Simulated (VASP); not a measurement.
VASP runs on ScIr₃ (space group Pm-3m) share one base input (LDA (Ceperley-Alder, Perdew-Zunger), plane waves, VASP's LDA PAW potentials (set 64)) and change the settings named in each case.

File KPOINTS:
```
Regular mesh
0
Gamma
6 6 6
0 0 0
```

File POSCAR:
```
ScIr3
1.0
  3.8483310000   0.0000000000   0.0000000000
  0.0000000000   3.8483310000   0.0000000000
  0.0000000000   0.0000000000   3.8483310000
Sc Ir
1 3
Cart
  0.0000000000   0.0000000000   0.0000000000
  0.0000000000   1.9241655000   1.9241655000
  1.9241655000   0.0000000000   1.9241655000
  1.9241655000   1.9241655000   0.0000000000
```

### INCAR
```
ISIF = 2
SIGMA = 0.136
ENCUT = 300   # plane-wave cut-off (eV)
LREAL = .FALSE.
LMAXMIX = 6   # l cut-off of mixed one-centre charges
ALGO = Normal   # blocked Davidson
EDIFF = 1E-6
LCHARG = .FALSE.
SYSTEM = ScIr3
PREC = Accurate
NELM = 100
ISMEAR = -1   # Fermi-Dirac
LWAVE = .FALSE.
LASPH = .TRUE.
```

POTCAR, in this order: Sc_sv Ir (LDA.64 set). Program: vasp_std.

```tsv
change	E(σ→0) (eV/atom)	pressure (GPa)	−TS (eV)
base run	-10.0551	6.68	-0.2162
GGA = PS, POTCAR Sc_sv Ir (PBE.64 set)	-9.5987	[?]	[?]
GGA_COMPAT = .FALSE., LNONCOLLINEAR = .TRUE., LSORBIT = .TRUE., MAGMOM = 0.0 0.0 0.0 0.0 0.0 0.0 0.0 0.0 0.0 0.0 0.0 0.0, program vasp_ncl	-10.3441	7.16	-0.2238
KPOINTS 2×2×2 Γ-centred mesh	-10.3282	0.35	-0.0999
```

**Question.** Complete the blanks.

**Answer.** 
- GGA = PS, POTCAR Sc_sv Ir (PBE.64 set), pressure (GPa): 11.58
- GGA = PS, POTCAR Sc_sv Ir (PBE.64 set), −TS (eV): -0.2179

Energies of different potentials or functionals have different zeros.  Unless said otherwise, spin-orbit coupling is left out, though it shifts the bands of the heavy elements here. At 300 eV the pressure can carry a Pulay error.

Left out are runs that ran out of time, are held back, or changed the cell or the kind of run, fixed moments of cells without a moment, rows past the twelfth, gaps on odd meshes, pressures of charged cells and columns that move by less than the noise.

The structure comes from a computed database's ScIr3 entry (Pm-3m); how it stands against other phases isn't given here. The cell was not relaxed at this level, its lattice was scaled by up to 2.5 %.
